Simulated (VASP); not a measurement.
These are PBE GGA, VASP's PBE PAW potentials (set 64) (plane waves; VASP 6.6.1) values and carry that method's errors.

VASP ran on this input.

**KPOINTS**
```
Automatic mesh
0
Gamma
8 8 8
0 0 0
```

**INCAR**
```
ENCUT  =  400   ! plane-wave cut-off (eV)
EDIFF  =  1E-6
LREAL  =  F   ! projection in real space or not
LMAXMIX  =  4   ! l cut-off of mixed one-centre charges
SIGMA  =  0.1
LASPH  =  T   ! aspherical one-centre terms
ALGO  =  Normal   ! blocked Davidson
ISIF  =  2
LWAVE  =  F
NELM  =  100   ! most electronic steps
SYSTEM  =  Cs
ISMEAR  =  1   ! Methfessel-Paxton
GGA  =  PE   ! PBE
LCHARG  =  F
PREC  =  Accurate
```

**POSCAR**
```
Cs
5.1876180
 -0.5802377893   0.5705165646   0.5812357425
  0.5802377893  -0.5705165646   0.5812357425
  0.5802377893   0.5705165646  -0.5812357425
Cs
1
direct
  0.0000000000   0.0000000000   0.0000000000
```

POTCAR, in this order: Cs_sv (PBE.64 set). Program: vasp_std.

Problem. Estimate the energy per atom (σ→0).

Solution. 
The energy per atom (σ→0) is -0.838 eV/atom.

File OSZICAR:
```
...
DAV:   4    -0.838322100804E+00   -0.43171E-01   -0.43165E-01  2840   0.527E+00
DAV:   5    -0.838352463692E+00   -0.30363E-04   -0.30362E-04  1864   0.836E-02    0.134E-01
DAV:   6    -0.838382535561E+00   -0.30072E-04   -0.16417E-03  2672   0.232E-01    0.872E-02
DAV:   7    -0.838993639777E+00   -0.61110E-03   -0.34357E-03  1832   0.348E-01    0.388E-02
DAV:   8    -0.839113844767E+00   -0.12020E-03   -0.14406E-04  2200   0.941E-02    0.405E-03
DAV:   9    -0.839115262344E+00   -0.14176E-05   -0.26840E-06  2672   0.102E-02    0.267E-03
DAV:  10    -0.839114540423E+00    0.72192E-06   -0.78138E-07  2040   0.502E-03
   1 F= -.83911454E+00 E0= -.83813318E+00  d E =-.294408E-02
```

The compound is Cs in the bcc structure. The cell was not relaxed at this level and is slightly strained from cubic to orthorhombic (Immm).
